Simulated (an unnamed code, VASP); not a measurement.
# Cross-check of Ga2AsPHCl (H-GaAs-Cl chair under honeycomb GaP, AA) between VASP and the unnamed code

Wanted: the spread between two codes on one cell, functional and k mesh. Of the first pair: The structure shown is the start of the unnamed-code relaxation below; VASP solves that cell, so the two are compared at the walk's first step.

Main program and level: unnamed code; plane waves, with VASP 6.6.1 beside it; PBEsol with D3(BJ).

**1. Starting point**

The cell holds 6 atoms: 1 Cl, 1 As, 2 Ga, 1 H and 1 P. Its edges and angles: a = 3.938 Å, b = 3.938 Å, c = 46.393 Å, α = 90.0°, β = 90.0°, γ = 120.0°. Vacuum lies along c.

**2. The unnamed code: relaxation, PBEsol with D3(BJ)**

The unnamed code runs on its default PAW (the set named soft_2) files.

The two programs are compared at the cell with which this relaxation starts, whose forces are those of its first step.

input.yaml reads:

```yaml
crystal:
  lattice:
    - [3.93825, 0.0, 0.0]
    - [-1.969125, 3.4106245465, 0.0]
    - [0.0, 0.0, 46.3933333358]
  atoms:
    - { symbol: Cl, position: [0.6666666667, 0.3333333333, 0.4170857882] }
    - { symbol: As, position: [0.6666666667, 0.3333333333, 0.4647219428] }
    - { symbol: Ga, position: [0.3333333333, 0.6666666667, 0.4820376491] }
    - { symbol: H, position: [0.3333333333, 0.6666666667, 0.5150165253] }
    - { symbol: P, position: [0.6666666667, 0.3333333333, 0.5742922834] }
    - { symbol: Ga, position: [0.3333333333, 0.6666666667, 0.5829142118] }
  periodic: [true, true, false]
kpoints:
  mp_grid: { grid: [12, 12, 1] }
hamiltonian:
  xc: pbesol
  dispersion: d3bj
scf:
  occupations: { method: fermi_dirac, width: 0.05 }
  convergence: { dr2_threshold: 1.0e-09 }
relax:
  f_tol: 0.004
  max_steps: 90
  cell: {}
output:
  write_potential: true
  write_density: true
  volumetric_format: npy
```

Run with:

```
dft run input.yaml --threads 4 --pin off --max-ram 6144MiB --backend cpu --events-out ev --progress --plain --runs-dir out
```

Numbers of over 12 decimals in the logs are rounded to 6 here.

The log of the run:

```text
Warning: relax.cell: scf.convergence.dr2_threshold = 1e-9 eV is looser than the 1.9166019756e-10 eV advised for a relaxation that steers and ends on the stress (1e-10 eV for each atom of the cell: 6, times the square of relax.cell.stress_2d_tol = 0.05 N/m over 17.7 Å (the atoms' height at the walk's start and 5 Å past either face), 2.826e-2 GPa, over a crystal's default 0.05). What an SCF threshold leaves in a stress goes as its square root, and in the free energy as the threshold itself, and one threshold admits the most on a small cell: [figures from the program's tests cut] Set scf.convergence.dr2_threshold to 1.9166019756e-10 eV or tighter. [rest of the remark cut]
Engine: dft, aarch64-unknown-linux-gnu
Pseudopotentials: kind: paw
Pseudopotential: Cl, paw, valence charge 7, recommended cutoff 420 eV (normal), Cl.paw
Pseudopotential: As, paw, valence charge 15, recommended cutoff 420 eV (normal), As.paw
Pseudopotential: Ga, paw, valence charge 13, recommended cutoff 420 eV (normal), Ga.paw
Pseudopotential: H, paw, valence charge 1, recommended cutoff 420 eV (normal), H.paw
Pseudopotential: P, paw, valence charge 5, recommended cutoff 420 eV (normal), P.paw
Functional definition: PBEsol
  exchange = pbesol_x
  correlation = pbesol_c
Crystal: 6 atoms, lattice volume = 623.150 Å³
Basis set: ecut = 420 eV, 12323 PW (Γ), exchange–correlation on 54×54×640 points (8 copies of the dense FFT grid, shifted against one another)
Bands: 33, of which v1, the nominal top of the filled ones, is band 27 counted from 1 (26 counted from 0)
Symmetry: 6 space group operations
Space group: P3m1 (ITA 156), of the structure as read, at distance tolerance 8.5e-5 Å
k-points: 19 of 144 (time reversal used)
Non-local potential: Cl, projectors of the file, l = 0: 2, l = 1: 2, l = 2: 2
Non-local potential: As, projectors of the file, l = 0: 2, l = 1: 2, l = 2: 3, l = 3: 1
Non-local potential: Ga, projectors of the file, l = 0: 2, l = 1: 2, l = 2: 3, l = 3: 1
Non-local potential: H, projectors of the file, l = 0: 2, l = 1: 1
Non-local potential: P, projectors of the file, l = 0: 2, l = 1: 2, l = 2: 2
PAW form: soft (Blöchl's): semilocal exchange-correlation on the pseudo side does not see the compensation charge
PAW frozen core: Cl, regenerated for the run's functional, and the local potential with it (the file was generated under x = pbe(κ = 0.804, μ = 0.219515), c = pbe(β = 0.066725))
PAW frozen core: As, regenerated for the run's functional, and the local potential with it (the file was generated under x = pbe(κ = 0.804, μ = 0.219515), c = pbe(β = 0.066725))
PAW frozen core: Ga, regenerated for the run's functional, and the local potential with it (the file was generated under x = pbe(κ = 0.804, μ = 0.219515), c = pbe(β = 0.066725))
PAW frozen core: P, regenerated for the run's functional, and the local potential with it (the file was generated under x = pbe(κ = 0.804, μ = 0.219515), c = pbe(β = 0.066725))
PAW one-centre angular grid: Cl, 110 points (default); XC on 64 Gauss nodes
PAW one-centre angular grid: As, 590 points (default); XC on 64 Gauss nodes
PAW one-centre angular grid: Ga, 590 points (default); XC on 64 Gauss nodes
PAW one-centre angular grid: H, 110 points (default); XC on 64 Gauss nodes
PAW one-centre angular grid: P, 110 points (default); XC on 64 Gauss nodes
Initial density: superposition of atomic densities (neutral atoms: chi_scale 0, normalization atom), corrected by the library's trained network
Initial wavefunctions: pseudopotential atomic-orbital guess
Functional: x = pbesol(κ = 0.804, μ = 0.123457), c = pbesol(β = 0.046)
SCF iter   1: F=—  HF=-14117.087676 eV  |F-HF|=—  |Δ(HF+E_count)|=         —  Δρ=2.45e-3  dr2=5.76e-2  ethr=1.77e-3  ⟨swp⟩=12.2  Hψ=3737  notcnv=0
preconditioner: auto → Resta (q_TF=auto, 1.815 Å⁻¹)  ε∞=1.6  [insulator: Δε(μ)=0.608 eV  Ē_g=13.120 eV  σ=0.050 eV  W_gap=0.99  n_scr=26 (ndim 8)  ℏωp=9.9 eV  f_vac=0.756  D(μ)=0.00/eV (n_scr^D=0)  ε∞_Penn≈1.6  vacuum switching on, ρ_ref=1.2e-2 e/Å³]
SCF iter   2: F=—  HF=-14117.076526 eV  |F-HF|=—  |Δ(HF+E_count)|=   1.11e-2  Δρ=1.09e-3  dr2=2.63e-2  ethr=1.07e-4  ⟨swp⟩=4.0  Hψ=1445  notcnv=0  defer=23
SCF iter   3: F=—  HF=-14117.074111 eV  |F-HF|=—  |Δ(HF+E_count)|=   2.42e-3  Δρ=6.20e-4  dr2=1.07e-2  ethr=4.88e-5  ⟨swp⟩=3.3  Hψ=945  notcnv=0  defer=23
[...]
SCF iter   7: F=—  HF=-14117.236719 eV  |F-HF|=—  |Δ(HF+E_count)|=   5.20e-8  Δρ=1.19e-6  dr2=7.19e-9  ethr=3.67e-10  ⟨swp⟩=2.5  Hψ=1088  notcnv=0
SCF iter   8: F=—  HF=-14117.236719 eV  |F-HF|=—  |Δ(HF+E_count)|=   5.85e-9  Δρ=5.77e-7  dr2=1.52e-9  ethr=1.33e-11  ⟨swp⟩=3.1  Hψ=1336  notcnv=0
SCF iter   9: F=-14117.236719 eV  HF=-14117.236719 eV  |F-HF|=8.55e-11  |Δ(HF+E_count)|=   1.03e-9  Δρ=1.30e-7  dr2=1.22e-10  ethr=1.85e-12  ⟨swp⟩=10.2  Hψ=4456  notcnv=0
SCF 12 converged in 9 iterations: F = -14117.236719 eV  dr2 = 1.22e-10
relax step  12: F+E_penalty+E_count = -14117.23671881 eV  Δ(F+E_penalty+E_count) = -6.039e-4 eV  max|allowed force component| = 1.264e-2 eV/Å  Δτ_max = 0.0146 Å  P = +0.005 N/m  Ω = 614.204 Å³  energy of the carried Pulay correction = +4.405e-4 eV  fix = [c, alpha, beta]  reactions: c +0.000 N/m  (9 SCF iters, accepted)
[...]
relax step  13: F+E_penalty+E_count = -14117.23673731 eV  Δ(F+E_penalty+E_count) = -1.850e-5 eV  max|allowed force component| = 1.679e-3 eV/Å  Δτ_max = 0.0038 Å  P = +0.002 N/m  Ω = 614.211 Å³  energy of the carried Pulay correction = +4.401e-4 eV  fix = [c, alpha, beta]  reactions: c +0.000 N/m  (8 SCF iters, accepted)
[...]
relax step  14: F+E_penalty+E_count = -14117.23632533 eV  Δ(F+E_penalty+E_count) = +4.120e-4 eV  max|allowed force component| = 1.726e-3 eV/Å  Δτ_max = 0.0000 Å  P = -0.001 N/m  Ω = 614.211 Å³  fix = [c, alpha, beta]  reactions: c -0.000 N/m  stress off target by 5.70e-4 N/m on what of the cell is left free  SCF on the basis re-selected at this cell (its energy is not comparable with the rows above)  (5 SCF iters)
basis re-selected at this cell: Δ(F+E_penalty+E_count) = +4.120e-4 eV, ΔP = -0.003 N/m vs the last step (what re-selecting the basis moved, of the pressure what is left beyond the Pulay correction that the steps carried, after the strain that the cell walked since its last selection, with what the two solves' SCF thresholds leave and, on support functions, any second-order correction that the steps lacked; it is no m [...]
SCF converged after 5 iterations
Free energy (F): -14117.236325 eV
Harris-Foulkes:  -14117.236325 eV  (|F-HF|=3.89e-10)
Internal energy: -14117.236316 eV  (E = F + TS)
E sigma→0 (E₀):  -14117.236321 eV
Entropy (-TS):   -0.000009 eV (-0.002 meV/atom)
Fermi energy:    -5.058499 eV
--- Per-component energies (eV) ---
  E_band       = -1099.167138
  E_kinetic    = 577.305523
  E_local      = -182940.451431  (includes V_loc(G=0)·N_el)
  E_nonlocal   = 247.306385
  E_hartree    = 90998.608451
  E_xc         = -389.854993
  E_vxc        = -386.626291  (∫ρ·V_xc dr)
  E_paw        = -6886.648175  (= ΣΔE_a)
  E_vpaw       = -593.911663  (= ΣTr[D̂ρ^β])
  E_aug_tail   = -0.001309  (compensation charges beyond the density's cutoff)
  E_ewald      = 84274.556373
  E_disp       = -0.874052  (pairwise vdW)
  E_core_change = 2.816913  (= ΣΔE_core)
  E_smearing   = -0.000009  (= −TS)
  E_closure    = -0.000000  (closes the sum)
  Σ components = -14117.236325   (vs F -14117.236325, Δ=0.00e0)
--- Forces (eV/Å), atoms counted from 1 ---
  atom   1  Cl    -0.00000000    -0.00000000    -0.00090550
  atom   2  As    -0.00000000     0.00000000     0.00155808
  atom   3  Ga    -0.00000000    -0.00000000    -0.00172574
  atom   4  H      0.00000000     0.00000000    -0.00045690
  atom   5  P      0.00000000     0.00000000    -0.00014416
  atom   6  Ga    -0.00000000    -0.00000000     0.00167302
  max |Σ_I F_I| component: 1.22e-6 eV/Å
--- 2D stress c σ (N/m, compression-positive) ---
       -0.000570      -0.000000      -0.000000
       -0.000000      -0.000570       0.000000
       -0.000000       0.000000      -0.000000
  P = ½ c Tr σ = -0.0006 N/m
--- Band table (eV; the first three rows and the last of 19) ---
  k-point 0: bands = [... 23 lower, -6.3317, -6.3317, -5.8382, -5.8382, -4.6360, -4.2874, -3.2332, -1.6119, ... 2 higher]
  k-point 1: bands = [... 23 lower, -6.7501, -6.5053, -6.4552, -5.9763, -4.2190, -3.8627, -2.8748, -1.7633, ... 2 higher]
  k-point 2: bands = [... 23 lower, -7.6761, -6.7414, -6.6694, -6.3058, -4.0949, -3.3651, -2.4878, -1.5179, ... 2 higher]
  k-point 18: bands = [... 23 lower, -8.9897, -8.6401, -8.3765, -5.5222, -3.9070, -3.2413, -1.9386, 0.0569, ... 2 higher]
  the weakly bound empty levels are not read free of the cell's end (no_gap_told)
--- Relaxed structure (13 steps of the walk, 12 accepted, 1 SCFs on fresh bases) ---
  F+E_penalty+E_count = -14117.23632533 eV   max|allowed force component| = 1.726e-3 eV/Å   (the final SCF, on the basis selected at the relaxed cell)
  cell:  # Å, volume = 614.2114 Å³
    - [3.909902, 0, 0]
    - [-1.954951, 3.386074, 0]
    - [0, 0, 46.3933333358]
  atoms:
    - { symbol: Cl, position: [0.666667, 0.333333, 0.422022] }
    - { symbol: As, position: [0.666667, 0.333333, 0.468752] }
    - { symbol: Ga, position: [0.333333, 0.666667, 0.486130] }
    - { symbol: H, position: [0.333333, 0.666667, 0.520290] }
    - { symbol: P, position: [0.666667, 0.333333, 0.573987] }
    - { symbol: Ga, position: [0.333333, 0.666667, 0.564888] }
```

The job ended after 2.2 min (4 threads of Arm Neoverse V2, shared host; peak memory 1.1 GiB).

**3. VASP: single point, PBEsol with D3(BJ), start cell, pair 1**

The same cell, functional, mesh and smearing now go to VASP, with its own data sets.

Lines of VASP's logs that name or quote its potential files are left out.

INCAR reads:

```
SYSTEM = Ga2AsPHCl
PREC = Accurate
ENCUT = 400
EDIFF = 1E-06
NELM = 120
ISMEAR = -1
SIGMA = 0.05
LREAL = .FALSE.
ALGO = Normal
GGA = PS
IVDW = 12
NBANDS = 28
LORBIT = 11
LWAVE = .FALSE.
LCHARG = .FALSE.
ISIF = 2
LDIPOL = .TRUE.
IDIPOL = 3
DIPOL = 0.5 0.5 0.506
LVHAR = .TRUE.
LASPH = .TRUE.
GGA_COMPAT = .FALSE.
EFERMI = MIDGAP
NELMDL = -8
KPAR = 2
```

POSCAR reads:

```
Ga2AsPHCl
1.0
    3.9382500000      0.0000000000      0.0000000000
   -1.9691250000      3.4106250000      0.0000000000
    0.0000000000      0.0000000000     46.3933330000
Cl As Ga H P
1 1 2 1 1
Direct
    0.6666666667      0.3333333333      0.4170857912
    0.6666666667      0.3333333333      0.4647219461
    0.3333333333      0.6666666667      0.4820376454
    0.3333333333      0.6666666667      0.5829142088
    0.3333333333      0.6666666667      0.5150165219
    0.6666666667      0.3333333333      0.5742922803
```

KPOINTS reads:

```
Automatic mesh
0
Gamma
12 12 1
0 0 0
```

PAW data sets: Cl, As, Ga_d, H and P (PBE family, release 64).

Run with:

```
mpirun -np 2 vasp_std
```

The log of the run:

```text
[banner, memory and clock lines left out]
running    2 mpi-ranks, on    1 nodes
 distrk:  each k-point on    1 cores,    2 groups
 distr:  one band on    1 cores,    1 groups

 POSCAR found type information on POSCAR ClAsGaH P
 POSCAR found :  5 types and       6 ions
|                                                                             |
|               ----> ADVICE to this user running VASP <----                  |
|                                                                             |
|     You enforced a specific xc type in the INCAR file but a different       |
|     [... a line on the potential file left out ...]
|     I HOPE YOU KNOW WHAT YOU ARE DOING!                                     |
|                                                                             |

 LDA part: xc-table for (Slater+PW92), standard interpolation
 POSCAR, INCAR and KPOINTS ok, starting setup
 FFT: planning ... GRIDC
 FFT: planning ... GRID_SOFT
 FFT: planning ... GRID
 WAVECAR not read
 entering main loop
       N       E                     dE             d eps       ncg     rms          rms(c)
DAV:   1     0.256755660101E+03    0.25676E+03   -0.15598E+04  1360   0.100E+03
DAV:   2     0.140525645052E+02   -0.24270E+03   -0.23843E+03  1464   0.228E+02
DAV:   3    -0.222410669251E+02   -0.36294E+02   -0.35946E+02  1324   0.898E+01
DAV:   4    -0.241414686539E+02   -0.19004E+01   -0.18884E+01  1556   0.228E+01
DAV:   5    -0.241786670737E+02   -0.37198E-01   -0.37158E-01  1364   0.288E+00
DAV:   6    -0.241798879974E+02   -0.12209E-02   -0.12208E-02  1580   0.546E-01
DAV:   7    -0.241799066378E+02   -0.18640E-04   -0.18640E-04  1376   0.695E-02
DAV:   8    -0.241799071987E+02   -0.56087E-06   -0.56046E-06  1272   0.127E-02    0.789E+00
DAV:   9    -0.233813863940E+02    0.79852E+00   -0.11985E+00  1568   0.125E+01    0.502E+00
DAV:  10    -0.232314821854E+02    0.14990E+00   -0.92894E-01  1280   0.568E+00    0.912E-01
DAV:  11    -0.232234707727E+02    0.80114E-02   -0.17171E-01  1348   0.387E+00    0.410E-01
DAV:  12    -0.232244304589E+02   -0.95969E-03   -0.13797E-02  1352   0.843E-01    0.162E-01
DAV:  13    -0.232248818963E+02   -0.45144E-03   -0.16711E-03  1576   0.259E-01    0.824E-02
DAV:  14    -0.232251665394E+02   -0.28464E-03   -0.64959E-04  1232   0.141E-01    0.281E-02
[...]
DAV:  21    -0.232258127399E+02   -0.47235E-04   -0.20248E-06  1012   0.495E-03    0.957E-04
DAV:  22    -0.232258340785E+02   -0.21339E-04   -0.38799E-07  1024   0.288E-03    0.622E-04
DAV:  23    -0.232258545518E+02   -0.20473E-04   -0.61021E-07   916   0.247E-03    0.437E-04
DAV:  24    -0.232258602345E+02   -0.56827E-05   -0.11763E-07   928   0.124E-03    0.287E-04
DAV:  25    -0.232258651512E+02   -0.49167E-05   -0.13214E-07   924   0.101E-03    0.128E-04
DAV:  26    -0.232258671515E+02   -0.20003E-05   -0.32077E-08   836   0.776E-04    0.951E-05
DAV:  27    -0.232258682796E+02   -0.11280E-05   -0.25332E-08   824   0.534E-04    0.668E-05
DAV:  28    -0.232258687744E+02   -0.49480E-06   -0.55455E-09   784   0.369E-04
   1 F= -.24025610E+02 E0= -.24025608E+02  d E =-.269081E-05
```

[end of part 1 of 2]

[Lines on the potential files, build, host, timing and source positions are cut from VASP's logs without a mark.]

[Logs are printed without paths, hosts, clocks, repeated set-up lines and the standing remarks that a program may print on its own settings, such as how far it seeks lower states.]

[Hosts, paths, dates, database ids (printed as entryN), source tags and the programs' standing remarks are cut or masked in the printed files.]

[VASP runs that did not converge can be left out without a line of their own.]
